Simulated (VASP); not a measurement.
VASP runs on LaCu5 (space group P6/mmm) share one base input (PBEsol GGA, plane waves, VASP's PBE PAW potentials (set 64)) and change the settings named in each case.

KPOINTS:
```
Automatic
0
G
  6 6 7
```

**POSCAR**
```
LaCu5
1
    5.1423070000     0.0000000000     0.0000000000
   -2.5711530000     4.4533690000     0.0000000000
    0.0000000000     0.0000000000     4.0845790000
La Cu
1 5
Direct
  0.0000000000   0.0000000000   0.0000000000
  0.0000000000   0.5000000000   0.5000000000
  0.5000000000   0.0000000000   0.5000000000
  0.5000000000   0.5000000000   0.5000000000
  0.3333330000   0.6666670000   0.0000000000
  0.6666670000   0.3333330000   0.0000000000
```

INCAR:
```
SYSTEM = LaCu5
PREC = Accurate; ENCUT = 300; LREAL = .False.
LASPH = .True.
EDIFF = 1E-6; NELM = 100; ALGO = Normal
LMAXMIX = 6
ISMEAR = -1; SIGMA = 0.1
GGA = PS
ISIF = 2
LWAVE = .False.; LCHARG = .False.
```

POTCAR, in this order: La Cu (PBE.64 set). Program: vasp_std.

```csv
change,E(σ→0) (eV/atom),pressure (GPa),−TS (eV)
base run,-4.6111,-4.58,-0.1234
"GGA removed, POTCAR La Cu (LDA.64 set)",[?],[?],[?]
"GGA_COMPAT = .FALSE., LNONCOLLINEAR = .TRUE., LSORBIT = .TRUE., MAGMOM = 0.0 0.0 0.0 0.0 0.0 0.0 0.0 0.0 0.0 0.0 0.0 0.0 0.0 0.0 0.0 0.0 0.0 0.0, program vasp_ncl",[?],[?],[?]
KPOINTS 1×1×1 Γ-centred mesh,-3.8618,1.37,-0.2458
```

**Question.** Some entries are withheld; supply them.

**Answer.** 
- GGA removed, POTCAR La Cu (LDA.64 set), E(σ→0) (eV/atom): -4.9566
- GGA removed, POTCAR La Cu (LDA.64 set), pressure (GPa): -8.78
- GGA removed, POTCAR La Cu (LDA.64 set), −TS (eV): -0.1232
- GGA_COMPAT = .FALSE., LNONCOLLINEAR = .TRUE., LSORBIT = .TRUE., MAGMOM = 0.0 0.0 0.0 0.0 0.0 0.0 0.0 0.0 0.0 0.0 0.0 0.0 0.0 0.0 0.0 0.0 0.0 0.0, program vasp_ncl, E(σ→0) (eV/atom): -4.6667
- GGA_COMPAT = .FALSE., LNONCOLLINEAR = .TRUE., LSORBIT = .TRUE., MAGMOM = 0.0 0.0 0.0 0.0 0.0 0.0 0.0 0.0 0.0 0.0 0.0 0.0 0.0 0.0 0.0 0.0 0.0 0.0, program vasp_ncl, pressure (GPa): -4.73
- GGA_COMPAT = .FALSE., LNONCOLLINEAR = .TRUE., LSORBIT = .TRUE., MAGMOM = 0.0 0.0 0.0 0.0 0.0 0.0 0.0 0.0 0.0 0.0 0.0 0.0 0.0 0.0 0.0 0.0 0.0 0.0, program vasp_ncl, −TS (eV): -0.1229

Energies of different potentials or functionals have different zeros. At this cut-off the stress carries a Pulay error, which pulls relaxed volumes low.

The structure comes from a computed database's LaCu5 entry (P6/mmm); how it stands against other phases isn't given here. The cell was not relaxed at this level, and it may have been scaled.
